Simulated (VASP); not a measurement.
Computed with PBEsol GGA, VASP's PBE PAW potentials (set 64) (plane waves; VASP).

VASP ran on this input.

KPOINTS:
```
Automatic mesh
0
Gamma
6 6 6
0 0 0
```

File POSCAR:
```
SnS
1
    2.0857150000    -6.0149030000     0.0000000000
    2.0857150000     6.0149030000     0.0000000000
    0.0000000000     0.0000000000     4.1713080000
Sn S
2 2
Direct
  0.8717800000   0.1282200000   0.7500000000
  0.1282200000   0.8717800000   0.2500000000
  0.6538700000   0.3461300000   0.7500000000
  0.3461300000   0.6538700000   0.2500000000
```

### INCAR
```
# general
SYSTEM   =  SnS
PREC     =  Accurate
ENCUT    =  300
LREAL    =  .FALSE.   # projection in real space or not
LASPH    =  .TRUE.   # aspherical one-centre terms

# electronic loop
EDIFF    =  1E-6
NELM     =  100
ALGO     =  Normal
LMAXMIX  =  4   # l cut-off of mixed one-centre charges

# smearing
ISMEAR   =  -1   # Fermi-Dirac
SIGMA    =  0.05   # width (eV)

# functional
GGA      =  PS   # PBEsol

# ions
ISIF     =  2   # forces and stress, cell fixed

# output
LWAVE    =  .FALSE.
LCHARG   =  .FALSE.
```

POTCAR, in this order: Sn_d S (PBE.64 set). Program: vasp_std.

The run wrote:

### OSZICAR
```
       N       E                     dE             d eps       ncg     rms          rms(c)
DAV:   1     0.291527341227E+03    0.29153E+03   -0.15051E+04  2520   0.154E+03
DAV:   2     0.152884865854E+02   -0.27624E+03   -0.27325E+03  2680   0.400E+02
DAV:   3    -0.185804051371E+02   -0.33869E+02   -0.33367E+02  3144   0.143E+02
DAV:   4    -0.196254904059E+02   -0.10451E+01   -0.10444E+01  2888   0.284E+01
DAV:   5    -0.196595544902E+02   -0.34064E-01   -0.34059E-01  3688   0.466E+00    0.682E+00
DAV:   6    -0.189888748198E+02    0.67068E+00   -0.24478E+00  3264   0.842E+00    0.465E+00
DAV:   7    -0.189855132832E+02    0.33615E-02   -0.32981E-01  3240   0.266E+00    0.222E+00
DAV:   8    -0.189818814851E+02    0.36318E-02   -0.37260E-02  3328   0.140E+00    0.217E-01
DAV:   9    -0.189812252347E+02    0.65625E-03   -0.68073E-03  3376   0.499E-01    0.111E-01
DAV:  10    -0.189813250768E+02   -0.99842E-04   -0.52783E-04  2864   0.128E-01    0.488E-02
DAV:  11    -0.189813458819E+02   -0.20805E-04   -0.56983E-05  3632   0.540E-02    0.144E-02
DAV:  12    -0.189813451338E+02    0.74809E-06   -0.61954E-06  2488   0.129E-02
   1 F= -.18981345E+02 E0= -.18981317E+02  d E =-.555834E-04
```

File OUTCAR:
```
------------------------ aborting loop because EDIFF is reached ----------------------------------------
  FORCE on cell =-STRESS in cart. coord.  units (eV):
  Direction    XX          YY          ZZ          XY          YZ          ZX
  --------------------------------------------------------------------------------------
  Total       -3.3022860     -2.9922250     -3.2576074      0.0000000      0.0000000      0.0000000
  in kB      -50.5521258    -45.8056433    -49.8681751      0.0000000      0.0000000      0.0000000
  external PRESSURE =     -48.7419814 kB  Pullay stress =       0.0000000 kB
  volume of cell :      104.66
      direct lattice vectors                 reciprocal lattice vectors
     2.085715000 -6.014903000  0.000000000     0.239725945 -0.083126860  0.000000000
     2.085715000  6.014903000  0.000000000     0.239725945  0.083126860  0.000000000
     0.000000000  0.000000000  4.171308000     0.000000000  0.000000000  0.239732957
  FREE ENERGIE OF THE ION-ELECTRON SYSTEM (eV)
  ---------------------------------------------------
  free  energy   TOTEN  =       -18.9813451338 eV

  energy  without entropy=      -18.9812895504  energy(sigma->0) =      -18.98131734
```
(Selected blocks of OUTCAR.)

At this cut-off the stress carries a Pulay error, which pulls relaxed volumes low.

The structure comes from a computed database's SnS entry; how it stands against other phases isn't given here. The cell was not relaxed at this level.
